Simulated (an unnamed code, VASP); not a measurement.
# K2H46Br2O23 in two plane-wave programs, part 2 of 2

One calculation is typed for both programs; each brings its own data sets. How far apart do they land? Of the first pair: The structure shown is frame 267 of the unnamed code's trajectory.

VASP 6.6.1 and the unnamed code.

So far. Step 6 (VASP: single point, PBE with D3(BJ), pair 2): The run ends at a pressure of -0.74 GPa, with forces up to 1.9 eV/Å.

### Step 9. VASP: single point, PBE with D3(BJ), pair 3

Level of this step: PBE with D3(BJ); plane waves and PAW (O, H, K_sv, Br) (VASP).

The same cell, functional, mesh and smearing now go to VASP, with its own data sets.

File INCAR:

```
SYSTEM = K2H46Br2O23
PREC = Accurate
ENCUT = 520
EDIFF = 1E-06
NELM = 120
ISMEAR = 0
SIGMA = 0.05
LREAL = Auto
ALGO = Normal
GGA = PE
IVDW = 12
NBANDS = 160
LORBIT = 11
LWAVE = .FALSE.
LCHARG = .FALSE.
ISIF = 2
LASPH = .TRUE.
GGA_COMPAT = .FALSE.
EFERMI = MIDGAP
NCORE = 2
```

File POSCAR:

```
K2H46Br2O23
1.0
    9.8140000000      0.0000000000      0.0000000000
    0.0000000000      9.8140000000      0.0000000000
    0.0000000000      0.0000000000      9.8140000000
O H K Br
23 46 2 2
Direct
    0.8575606277      0.8388322804      0.3232830650
    0.1095985327      0.7392806195      0.5970654168
    0.1672610556      0.2031485633      0.2449663746
    0.0454758508      0.4157122478      0.8388119014
    0.7063175056      0.5957713471      0.3936213572
    0.1725086611      0.7354187895      0.8767984512
    0.7313327899      0.9002853067      0.8232728755
    0.2458630528      0.4977073568      0.4697778684
    0.4930099857      0.6043916853      0.0605563481
    0.8860912981      0.9138475647      0.6007642144
    0.1144996943      0.2538720196      0.5195536988
    0.1221010801      0.1282963114      0.7749031995
    0.4794477277      0.5676890157      0.5861626248
    0.4308335032      0.8442836764      0.5574994905
    0.9653250459      0.9745465661      0.9546056654
    0.7871815773      0.4675973100      0.6439168535
    0.5283574485      0.1278887304      0.2395557367
    0.4588343183      0.9032708376      0.0760851844
    0.6075402486      0.0671387813      0.4895353577
    0.9091603831      0.0809252089      0.1984002445
    0.2237212146      0.4660892602      0.1915834522
    0.8469125739      0.1926125943      0.5755451396
    0.5590686774      0.1485530874      0.7493784390
    0.8595577746      0.9371000611      0.2913287141
    0.9523435908      0.8104136947      0.3055532912
    0.1712859181      0.7866109639      0.5369675973
    0.0266557978      0.7893111881      0.6041980844
    0.0852557571      0.1549113511      0.2187181577
    0.2284083962      0.1221927858      0.2448746688
    0.0735276136      0.5065824333      0.8787854086
    0.9623598940      0.4378235174      0.7918483799
    0.7113613206      0.5306602812      0.3130935398
    0.7565111066      0.6778785409      0.3584165478
    0.1174852252      0.8082127573      0.9167006318
    0.1495312818      0.7406562054      0.7801915631
    0.6921438761      0.8148155696      0.8538210719
    0.7789586305      0.8916751579      0.7346036275
    0.1884858366      0.5676890157      0.5178520481
    0.2311493784      0.5122579988      0.3663949460
    0.5684736091      0.5618198492      0.1073975953
    0.4143774200      0.5605461585      0.1089565926
    0.8885673528      0.0148257591      0.6124312207
    0.8721724068      0.9004177705      0.5012838802
    0.1646117791      0.3431424496      0.5191155492
    0.1421846342      0.2153352354      0.4289280620
    0.0977684940      0.2118606073      0.8239351946
    0.1183819034      0.1611982882      0.6791216629
    0.3952924394      0.5372630935      0.5384450785
    0.5513959649      0.5779192990      0.5191053597
    0.3677093947      0.8590788669      0.4810169146
    0.4471367434      0.7456286937      0.5688506216
    0.0051864683      0.0360199715      0.8839616874
    0.8775728551      0.9335541064      0.9196963521
    0.7985938455      0.5185755044      0.5608212757
    0.8114632158      0.3767882617      0.6108314653
    0.5247503566      0.0476869778      0.1802017526
    0.5780721418      0.2039637253      0.1972488282
    0.4850417771      0.8051457102      0.0797330344
    0.3675667414      0.9023945384      0.1177705319
    0.5742408804      0.0881495822      0.3984613817
    0.5741186061      0.9690747911      0.5010597106
    0.8527715508      0.1622478093      0.1799572040
    0.9315162013      0.0422559609      0.1032300795
    0.1418891380      0.5043916853      0.1528938251
    0.2084063583      0.3658141431      0.1909618912
    0.7717953943      0.1533625433      0.5186875892
    0.9301508050      0.2111575301      0.5233951498
    0.5692887711      0.1357346648      0.6469737110
    0.6277256980      0.0828306501      0.7831669044
    0.5695129407      0.4374261259      0.8357754229
    0.3620134502      0.9657020583      0.8091909517
    0.7246892195      0.3705318932      0.1398614225
    0.2186570206      0.8788363562      0.3048502140
```

File KPOINTS:

```
Automatic mesh
0
Gamma
1 1 1
0 0 0
```

The projector-augmented-wave data sets are O, H, K_sv and Br (PBE family, release 64).

Launch:

```
> mpirun -np 8 vasp_gam
```

Output:

```text
[... set-up lines as in an earlier step ...]
 entering main loop
       N       E                     dE             d eps       ncg     rms          rms(c)
DAV:   1     0.192850488185E+04    0.19285E+04   -0.11243E+05   328   0.123E+03
DAV:   2    -0.156702176152E+03   -0.20852E+04   -0.19979E+04   400   0.317E+02
DAV:   3    -0.379407934190E+03   -0.22271E+03   -0.22135E+03   416   0.109E+02
DAV:   4    -0.383973908262E+03   -0.45660E+01   -0.45530E+01   384   0.172E+01
[...]
DAV:  16    -0.349715572469E+03    0.14910E-04   -0.52655E-05   416   0.313E-02    0.118E-02
DAV:  17    -0.349715568930E+03    0.35390E-05   -0.22634E-05   392   0.162E-02    0.452E-03
DAV:  18    -0.349715568125E+03    0.80506E-06   -0.29655E-06   352   0.587E-03
   1 F= -.35243707E+03 E0= -.35243707E+03  d E =0.000000E+00
```

Parts of OUTCAR (step 9):

```text
  FREE ENERGIE OF THE ION-ELECTRON SYSTEM (eV)
  ---------------------------------------------------
  free  energy   TOTEN  =      -352.4370682761 eV

  energy  without entropy=     -352.4370682761  energy(sigma->0) =     -352.43706828

[... 1 part as in an earlier step ...]
```

The run ends at a pressure of -0.96 GPa, with forces up to 2.3 eV/Å.

### Step 10. Side by side

Forces on 9 of the 73 atoms, those with the largest forces and the largest differences (eV/Å; atoms numbered as in POSCAR):

| atom | unnamed code x, y, z | VASP x, y, z |
| --- | --- | --- |
| O2 | 1.167, -1.731, 0.767 | 1.196, -1.785, 0.791 |
| O4 | 0.981, 1.263, 1.028 | 1.036, 1.220, 1.058 |
| O19 | -0.013, -1.806, 1.105 | 0.026, -1.786, 1.171 |
| H27 | -1.128, 1.099, -0.217 | -1.257, 1.135, -0.181 |
| H28 | -1.397, -0.025, -0.144 | -1.520, -0.051, -0.173 |
| H30 | -0.249, -1.341, -0.657 | -0.194, -1.293, -0.616 |
| H31 | -0.679, 0.124, -0.519 | -0.792, 0.114, -0.592 |
| H54 | -0.298, 0.790, -0.638 | -0.300, 0.893, -0.723 |
| H60 | -0.337, 0.643, -1.201 | -0.365, 0.703, -1.304 |

The forces differ by 51 meV/Å r.m.s., which is 9.9 % of the r.m.s. force of 0.509 eV/Å (both taken over all components).

### Step 11. Summary of results

```json
{
  "r.m.s. force difference (single point, PBE with D3(BJ), pair 1)": "9.3 % of the r.m.s. force",
  "r.m.s. force difference (single point, PBE with D3(BJ), pair 2)": "11 % of the r.m.s. force",
  "r.m.s. force difference (single point, PBE with D3(BJ), pair 3)": "9.9 % of the r.m.s. force"
}
```

**Reading.** The r.m.s. force difference is 11 % of the r.m.s. force (single point, PBE with D3(BJ), pair 2), beyond the 3 % picked in this series as the mark of a large difference. What causes the difference of the single point, PBE with D3(BJ), pair 1 pair stays open here. What causes the difference of the single point, PBE with D3(BJ), pair 2 pair stays open here. What causes the difference of the single point, PBE with D3(BJ), pair 3 pair stays open here. Such differences can come from data sets, numerical settings and the points named under the comparisons, not from the functional's error against experiment.

[Lines on the potential files, build, host, timing and source positions are cut from VASP's logs without a mark.]

[Logs are printed without paths, hosts, clocks, repeated set-up lines and the standing remarks that a program may print on its own settings, such as how far it seeks lower states.]

[Hosts, paths, dates, database ids (printed as entryN), source tags and the programs' standing remarks are cut or masked in the printed files.]

[VASP runs that did not converge can be left out without a line of their own.]
